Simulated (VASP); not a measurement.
A convergence study with VASP on BaSnO3 (space group no. 221 when undisturbed): one setting is varied, all else stays as given below, so the limit is that of these other settings. One atom is moved off its site, so that forces are finite.

```yaml
crystal:
  lattice:
    - [4.10764, 0.00000, 0.00000]
    - [0.00000, 4.10764, 0.00000]
    - [0.00000, 0.00000, 4.10764]
  atoms:
    - { symbol: Ba, position: [0.00000, 0.00000, 0.01217] }
    - { symbol: Sn, position: [0.50000, 0.50000, 0.50000] }
    - { symbol: O, position: [0.50000, 0.00000, 0.50000] }
    - { symbol: O, position: [0.00000, 0.50000, 0.50000] }
    - { symbol: O, position: [0.50000, 0.50000, 0.00000] }
```

These are PBEsol GGA, VASP's PBE PAW potentials (set 64) (plane waves; VASP 6.6.1) values and carry that method's errors. The tightest run used: 400 eV cut-off, 13×13×13 Γ-centred mesh, Fermi-Dirac smearing of 0.020 eV, potentials Ba_sv Sn_d O.

Unless said otherwise, spin-orbit coupling is left out, though it shifts the bands of the heavy elements here. Gaps are read on the run's mesh, which can miss a band edge.

**Question.** The settings run are 2×2×2 mesh; 3×3×3 mesh; 4×4×4 mesh; 5×5×5 mesh; 7×7×7 mesh; 8×8×8 mesh; 9×9×9 mesh; 10×10×10 mesh; 12×12×12 mesh; 13×13×13 mesh. From which on does the energy per atom stay within 0.001 eV/atom of the tightest run?

**Answer.** From 4×4×4 mesh on: it is off by 0.0004 there and by no more than 0.001 in any finer run, while 3×3×3 mesh is off by 0.0053.
```tsv
setting	E (eV/atom)	pressure (GPa)	largest force (eV/Å)	gap on the mesh (eV)	irreducible k-points	difference judged (eV/atom)
2×2×2 mesh	-6.6339	-1.18	0.212	0.881	6	0.0415
3×3×3 mesh	-6.6701	-1.46	0.246	1.214	6	0.0053
4×4×4 mesh	-6.6750	-1.25	0.247	0.946	18	0.0004
5×5×5 mesh	-6.6752	-1.23	0.247	1.059	18	0.0002
7×7×7 mesh	-6.6756	-1.19	0.247	1.005	40	0.0002
8×8×8 mesh	-6.6755	-1.19	0.247	0.949	75	0.0001
9×9×9 mesh	-6.6755	-1.19	0.247	0.982	75	0.0001
10×10×10 mesh	-6.6754	-1.20	0.247	0.949	126	0.0000
12×12×12 mesh	-6.6756	-1.19	0.247	0.949	196	0.0002
13×13×13 mesh	-6.6754	-1.20	0.247	0.963	196	0.0000
```

Left out are rungs that failed or repeat a setting and relaxations that didn't move; long series are thinned to 24 rows.

The structure is a typed BaSnO3 crystal (space group no. 221). The cell was not relaxed at this level, it is distorted from the ideal structure.
